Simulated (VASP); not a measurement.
The cell holds one Na (bcc) (211) slab, with vacuum along c, ions free to move until forces fall under 0.03 eV/Å, no reconstruction beyond this cell, dipole correction on.

Input:

```yaml
crystal:
  lattice:
    - [3.60749, 0.00000, 0.00000]
    - [0.00000, 5.89101, 0.00000]
    - [0.00000, 0.00000, 24.87102]
  atoms:
    - { symbol: Na, position: [0.61971, 0.75000, 0.33858] }
    - { symbol: Na, position: [0.05806, 0.25000, 0.39553] }
    - { symbol: Na, position: [0.31371, 0.75000, 0.47007] }
    - { symbol: Na, position: [0.68629, 0.25000, 0.52993] }
    - { symbol: Na, position: [0.94194, 0.75000, 0.60447] }
    - { symbol: Na, position: [0.38029, 0.25000, 0.66142] }
```

All values below come from PBEsol GGA, VASP's PBE PAW potentials (set 64) (plane waves; VASP). Settings: 400 eV cut-off, 8×5×1 Γ-centred mesh, first-order Methfessel-Paxton smearing of 0.10 eV, potentials Na_pv.

Slab and bulk use different k-meshes, so the surface energy is good to a few per cent at best.

**Question.** Predict its surface energy, work function, band gap (on the k-mesh).

**Answer.** 
- surface energy = 0.25 J/m^2
- work function = 2.75 eV
- band gap (on the k-mesh) = none (metal, semimetal or under 0.01 eV)

The cell is a thin slab with vacuum, built from Na (bcc): (211) face.
